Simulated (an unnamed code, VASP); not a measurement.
## Two plane-wave programs on NaGeSe

```
CELL_PARAMETERS angstrom
4.21083 0.00000 0.00000
0.00000 4.21083 0.00000
0.00000 0.00000 7.42429
ATOMIC_POSITIONS crystal
Ge 0.00000 0.50000 0.67508
Ge 0.50000 0.00000 0.32492
Na 0.00000 0.00000 0.00000
Na 0.50000 0.50000 0.00000
Se 0.00000 0.50000 0.31212
Se 0.50000 0.00000 0.68788
```

The cell was built by a generator and needn't be a form met in nature.

Alike in both runs: functional PBE; dispersion D4; k mesh 4 × 4 × 3; no spin polarisation.

The unnamed code relaxed the structure, and its values are those at the end. VASP's run is a single point on that final structure, the one shown.

|  | VASP | unnamed code |
| --- | --- | --- |
| version | VASP 6.6.1 | unnamed code |
| potentials or method | VASP PAW PBE potentials, release 64 (Ge_d, Na_pv, Se) | PAW plane waves |
| plane-wave cutoff (eV) | 520 | 500 |
| occupations | fermi-dirac, width 0.1 eV | fermi-dirac |
| valence electrons in the cell | 54 | 78 |

|  | VASP | unnamed code | unnamed code less VASP |
| --- | --- | --- | --- |
| gap on the k mesh at the Fermi level (eV) | none | none | - |
| pressure (GPa) | 0.0 | 0.0 | -0.03 |
| dispersion energy (meV/atom) | -220.3 | -220.4 | -0.12 |

A gap of «none» marks a metal or a gap that the smearing closes. The two sets of potentials don't hold the same shells in valence. The unnamed code warned: «dispersion_switch_in_reach».

Caveats: the k mesh is coarse (spacing up to 0.37 Å⁻¹), so the values aren't converged; pairwise dispersion overbinds metals, which lowers pressure and volume.
